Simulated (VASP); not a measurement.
Calculation: LDA (Ceperley-Alder, Perdew-Zunger), VASP's LDA PAW potentials (set 64) (plane waves; VASP 6.6.1).

Input for VASP

KPOINTS:
```
Automatic
0
gamma
7 7 4
```

INCAR:
```
SYSTEM=CdS
PREC=Accurate; ENCUT=500; LREAL=.FALSE.
LASPH=.TRUE.
EDIFF=1E-6; NELM=100; ALGO=Normal
LMAXMIX=4
ISMEAR=0; SIGMA=0.05
IBRION=2; NSW=40; ISIF=3
EDIFFG=-0.02; PSTRESS=450
LWAVE=.FALSE.; LCHARG=.FALSE.
```

### POSCAR
```
CdS
1
    1.7766130099    -3.0771581836     0.0000000000
    1.7766130099     3.0771581836     0.0000000000
    0.0000000000     0.0000000000     6.7112034737
Cd S
2 2
Direct
  0.6666670000   0.3333330000   0.5201913029
  0.3333330000   0.6666670000   0.0201913029
  0.6666670000   0.3333330000   0.8568086971
  0.3333330000   0.6666670000   0.3568086971
```

POTCAR, in this order: Cd S (LDA.64 set). Program: vasp_std.

What VASP printed:

File OSZICAR:
```
...
DAV:   6    -0.118135774640E+02    0.42081E-05   -0.86063E-05  1200   0.108E-01    0.236E-02
DAV:   7    -0.118135769609E+02    0.50310E-06   -0.66021E-06  1212   0.273E-02
   6 F= 0.73525827E+01 E0= 0.73525827E+01  d E =-.212644E-01
       N       E                     dE             d eps       ncg     rms          rms(c)
DAV:   1    -0.120827397242E+02   -0.26916E+00   -0.29186E+01  1068   0.402E+01    0.420E+00
DAV:   2    -0.117462786200E+02    0.33646E+00   -0.78215E-01  1278   0.880E+00    0.191E+00
DAV:   3    -0.116620349327E+02    0.84244E-01   -0.18459E-01  1152   0.337E+00    0.105E+00
DAV:   4    -0.116496855872E+02    0.12349E-01   -0.25508E-02  1266   0.149E+00    0.448E-01
DAV:   5    -0.116478506951E+02    0.18349E-02   -0.44205E-03  1206   0.764E-01    0.221E-01
DAV:   6    -0.116478029483E+02    0.47747E-04   -0.81935E-04  1230   0.331E-01    0.708E-02
DAV:   7    -0.116477980140E+02    0.49343E-05   -0.64924E-05  1194   0.828E-02    0.311E-02
DAV:   8    -0.116477974473E+02    0.56668E-06   -0.64814E-06  1206   0.212E-02
   7 F= 0.73037523E+01 E0= 0.73037523E+01  d E =-.700948E-01
       N       E                     dE             d eps       ncg     rms          rms(c)
DAV:   1    -0.128834936050E+02   -0.12357E+01   -0.11730E+02  1062   0.801E+01    0.826E+00
DAV:   2    -0.115081687174E+02    0.13753E+01   -0.33835E+00  1296   0.168E+01    0.383E+00
DAV:   3    -0.111884668130E+02    0.31970E+00   -0.71569E-01  1164   0.674E+00    0.202E+00
DAV:   4    -0.111470174723E+02    0.41449E-01   -0.89052E-02  1248   0.279E+00    0.985E-01
DAV:   5    -0.111388319669E+02    0.81855E-02   -0.15996E-02  1230   0.137E+00    0.453E-01
DAV:   6    -0.111386514416E+02    0.18053E-03   -0.32069E-03  1230   0.636E-01    0.135E-01
DAV:   7    -0.111386394007E+02    0.12041E-04   -0.17677E-04  1230   0.126E-01    0.666E-02
DAV:   8    -0.111386369725E+02    0.24283E-05   -0.13909E-05  1250   0.387E-02    0.143E-02
DAV:   9    -0.111386365832E+02    0.38929E-06   -0.29806E-06  1074   0.190E-02
   8 F= 0.73092791E+01 E0= 0.73094477E+01  d E =-.645680E-01
       N       E                     dE             d eps       ncg     rms          rms(c)
DAV:   1    -0.121839342214E+02   -0.10453E+01   -0.46677E+01  1068   0.535E+01    0.612E+00
DAV:   2    -0.116445808370E+02    0.53935E+00   -0.13117E+00  1286   0.138E+01    0.234E+00
DAV:   3    -0.115232778091E+02    0.12130E+00   -0.23322E-01  1176   0.381E+00    0.143E+00
DAV:   4    -0.114959900166E+02    0.27288E-01   -0.39760E-02  1248   0.181E+00    0.479E-01
DAV:   5    -0.114941425148E+02    0.18475E-02   -0.59063E-03  1218   0.903E-01    0.208E-01
DAV:   6    -0.114941554780E+02   -0.12963E-04   -0.12142E-03  1188   0.425E-01    0.703E-02
DAV:   7    -0.114941500980E+02    0.53800E-05   -0.21038E-05  1248   0.351E-02    0.357E-02
DAV:   8    -0.114941480024E+02    0.20956E-05   -0.11975E-05  1218   0.296E-02    0.692E-03
DAV:   9    -0.114941480018E+02    0.62755E-09   -0.10096E-06   692   0.902E-03
   9 F= 0.72832475E+01 E0= 0.72832754E+01  d E =-.905996E-01
       N       E                     dE             d eps       ncg     rms          rms(c)
DAV:   1    -0.114736047869E+02    0.20543E-01   -0.89574E-01  1068   0.666E+00    0.465E-01
DAV:   2    -0.114708016776E+02    0.28031E-02   -0.14147E-02  1308   0.116E+00    0.215E-01
DAV:   3    -0.114700957887E+02    0.70589E-03   -0.14577E-03  1194   0.347E-01    0.122E-01
DAV:   4    -0.114699620740E+02    0.13371E-03   -0.18812E-04  1254   0.137E-01    0.497E-02
DAV:   5    -0.114699489492E+02    0.13125E-04   -0.36037E-05  1218   0.677E-02    0.165E-02
DAV:   6    -0.114699491310E+02   -0.18183E-06   -0.50465E-06  1128   0.241E-02
  10 F= 0.72745337E+01 E0= 0.72745958E+01  d E =-.871377E-02
       N       E                     dE             d eps       ncg     rms          rms(c)
DAV:   1    -0.114241682099E+02    0.45781E-01   -0.43502E+00  1056   0.146E+01    0.104E+00
DAV:   2    -0.114104676399E+02    0.13701E-01   -0.69920E-02  1332   0.254E+00    0.476E-01
DAV:   3    -0.114070903056E+02    0.33773E-02   -0.69792E-03  1176   0.762E-01    0.272E-01
DAV:   4    -0.114064358776E+02    0.65443E-03   -0.88999E-04  1260   0.297E-01    0.113E-01
DAV:   5    -0.114063667742E+02    0.69103E-04   -0.17605E-04  1236   0.147E-01    0.368E-02
DAV:   6    -0.114063677186E+02   -0.94435E-06   -0.24507E-05  1164   0.525E-02    0.182E-02
DAV:   7    -0.114063675884E+02    0.13017E-06   -0.76261E-07   624   0.999E-03
  11 F= 0.72650212E+01 E0= 0.72651982E+01  d E =-.182263E-01
       N       E                     dE             d eps       ncg     rms          rms(c)
DAV:   1    -0.113944753441E+02    0.11892E-01   -0.12836E-01  1056   0.253E+00    0.182E-01
DAV:   2    -0.113940682516E+02    0.40709E-03   -0.20619E-03  1324   0.449E-01    0.810E-02
DAV:   3    -0.113939674438E+02    0.10081E-03   -0.20625E-04  1170   0.131E-01    0.467E-02
DAV:   4    -0.113939484787E+02    0.18965E-04   -0.27052E-05  1260   0.521E-02    0.185E-02
DAV:   5    -0.113939468093E+02    0.16694E-05   -0.50222E-06  1164   0.258E-02    0.618E-03
DAV:   6    -0.113939468369E+02   -0.27646E-07   -0.65604E-07   588   0.882E-03
  12 F= 0.72648063E+01 E0= 0.72649958E+01  d E =-.184412E-01
       N       E                     dE             d eps       ncg     rms          rms(c)
DAV:   1    -0.113762751271E+02    0.17672E-01   -0.76516E-03  1188   0.110E+00    0.137E-01
DAV:   2    -0.113759871880E+02    0.28794E-03   -0.86149E-04  1182   0.461E-01    0.728E-02
DAV:   3    -0.113759613051E+02    0.25883E-04   -0.69918E-05  1296   0.854E-02    0.576E-02
DAV:   4    -0.113759546342E+02    0.66709E-05   -0.11119E-05  1116   0.328E-02    0.800E-03
DAV:   5    -0.113759535228E+02    0.11114E-05   -0.55190E-06  1032   0.377E-02    0.530E-03
DAV:   6    -0.113759535910E+02   -0.68153E-07   -0.73202E-07   552   0.705E-03
  13 F= 0.72646138E+01 E0= 0.72647981E+01  d E =-.192462E-03
       N       E                     dE             d eps       ncg     rms          rms(c)
DAV:   1    -0.113660025270E+02    0.99510E-02   -0.23704E-03  1194   0.613E-01    0.751E-02
DAV:   2    -0.113659142661E+02    0.88261E-04   -0.26533E-04  1194   0.256E-01    0.403E-02
DAV:   3    -0.113659063758E+02    0.78903E-05   -0.21226E-05  1278   0.472E-02    0.321E-02
DAV:   4    -0.113659043514E+02    0.20244E-05   -0.33870E-06   956   0.180E-02    0.429E-03
DAV:   5    -0.113659040285E+02    0.32291E-06   -0.16202E-06   560   0.206E-02
  14 F= 0.72645593E+01 E0= 0.72647399E+01  d E =-.246956E-03
       N       E                     dE             d eps       ncg     rms          rms(c)
DAV:   1    -0.113460989871E+02    0.19805E-01   -0.94945E-03  1194   0.123E+00    0.151E-01
DAV:   2    -0.113457430669E+02    0.35592E-03   -0.10629E-03  1194   0.513E-01    0.806E-02
DAV:   3    -0.113457111147E+02    0.31952E-04   -0.86092E-05  1302   0.948E-02    0.640E-02
DAV:   4    -0.113457028309E+02    0.82838E-05   -0.13845E-05  1134   0.365E-02    0.895E-03
DAV:   5    -0.113457014490E+02    0.13818E-05   -0.68854E-06  1080   0.421E-02    0.591E-03
DAV:   6    -0.113457015271E+02   -0.78079E-07   -0.87799E-07   552   0.776E-03
  15 F= 0.72645633E+01 E0= 0.72647356E+01  d E =-.243008E-03
       N       E                     dE             d eps       ncg     rms          rms(c)
DAV:   1    -0.113582992268E+02   -0.12598E-01   -0.35904E-03  1182   0.752E-01    0.942E-02
DAV:   2    -0.113581626565E+02    0.13657E-03   -0.40669E-04  1182   0.317E-01    0.504E-02
DAV:   3    -0.113581502118E+02    0.12445E-04   -0.32981E-05  1290   0.587E-02    0.398E-02
DAV:   4    -0.113581467589E+02    0.34529E-05   -0.52569E-06  1104   0.225E-02    0.547E-03
DAV:   5    -0.113581461180E+02    0.64087E-06   -0.25511E-06   784   0.259E-02
  16 F= 0.72645429E+01 E0= 0.72647206E+01  d E =-.263329E-03
```

**OUTCAR**
```
------------------------ aborting loop because EDIFF is reached ----------------------------------------
  FORCE on cell =-STRESS in cart. coord.  units (eV):
  Direction    XX          YY          ZZ          XY          YZ          ZX
  --------------------------------------------------------------------------------------
  Total       18.6391663     18.6374114     18.5956066      0.0000000     -0.0000000      0.0000000
  in kB      450.3981579    450.3557516    449.3455764      0.0000000     -0.0000000      0.0000000
  external PRESSURE =       0.0331620 kB  Pullay stress =     450.0000000 kB
  volume of cell :       66.30
      direct lattice vectors                 reciprocal lattice vectors
     1.655662196 -2.867556040 -0.000000000     0.301993970 -0.174364509  0.000000000
     1.655662196  2.867556040  0.000000000     0.301993970  0.174364509 -0.000000000
     0.000000000  0.000000000  6.982755225     0.000000000 -0.000000000  0.143209946
  FREE ENERGIE OF THE ION-ELECTRON SYSTEM (eV)
  ---------------------------------------------------
  free  energy   TOTEN  =       -11.3581461180 eV

  energy  without entropy=      -11.3577909071  energy(sigma->0) =      -11.35796851
  enthalpy is  TOTEN    =         7.2645429494 eV   P V=       18.6226890674

 reached required accuracy - stopping structural energy minimisation
```
(Selected blocks of OUTCAR.)

### CONTCAR
```
CdS
   1.00000000000000
     1.6556621962668343   -2.8675560402010394   -0.0000000000000000
     1.6556621962668343    2.8675560402010394    0.0000000000000000
     0.0000000000000000    0.0000000000000000    6.9827552249830633
  Cd              S
     2     2
Direct
     0.6666669999999968    0.3333330000000032    0.5312435545682898
     0.3333330000000032    0.6666669999999968    0.0312435545682898
     0.6666669999999968    0.3333330000000032    0.8457564454317127
     0.3333330000000032    0.6666669999999968    0.3457564454317126
```

**OUTCAR**
```
 val. band max:        6.1337926431   @ k =   0.0000   0.0000   0.0000

 cond. band min:       6.1667493900   @ k =   0.0000   0.0000   0.0000


 Fermi energy:         6.1612170819

 k-point     1 :       0.0000    0.0000    0.0000
  band No.  band energies     occupation
      1      -9.8828      2.00000
      2      -8.9611      2.00000
      3      -4.8120      2.00000
      4      -4.1133      2.00000
      5      -4.1131      2.00000
      6      -3.9694      2.00000
      7      -3.9694      2.00000
      8      -3.7156      2.00000
      9      -3.5293      2.00000
     10      -3.5292      2.00000
     11      -3.4183      2.00000
     12      -3.4180      2.00000
     13      -2.9622      2.00000
     14       3.2501      2.00000
     15       5.0510      2.00000
     16       5.0510      2.00000
     17       6.1338      1.56228
     18       6.1338      1.56206
     19       6.1667      0.87566
     20      10.9107      0.00000
     21      11.2805      0.00000
     22      12.6685      0.00000

 k-point     2 :       0.1429    0.0000    0.0000
  band No.  band energies     occupation
      1      -9.6725      2.00000
      2      -8.8390      2.00000
      3      -4.7545      2.00000
      4      -4.1360      2.00000
      5      -4.0740      2.00000
      6      -3.9998      2.00000
      7      -3.8769      2.00000
      8      -3.7490      2.00000
      9      -3.6033      2.00000
     10      -3.5009      2.00000
     11      -3.3996      2.00000
     12      -3.2797      2.00000
     13      -2.6283      2.00000
     14       3.3607      2.00000
     15       3.7698      2.00000
     16       4.6675      2.00000
     17       4.7244      2.00000
     18       5.9489      2.00000
     19       6.8239      0.00000
     20      11.3887      0.00000
     21      11.9348      0.00000
     22      12.3209      0.00000

 k-point     3 :       0.2857   -0.0000    0.0000
  band No.  band energies     occupation
      1      -9.1546      2.00000
...
```

Energy and stress use the plane-wave basis of the starting cell.

The compound is CdS in the wurtzite structure. This run relaxes it under an external pressure of 45 GPa. Wurtzite is hypothetical there, since real CdS turns to the rock-salt structure at far lower pressure. Symmetry was kept, so distortions that lower it aren't found.
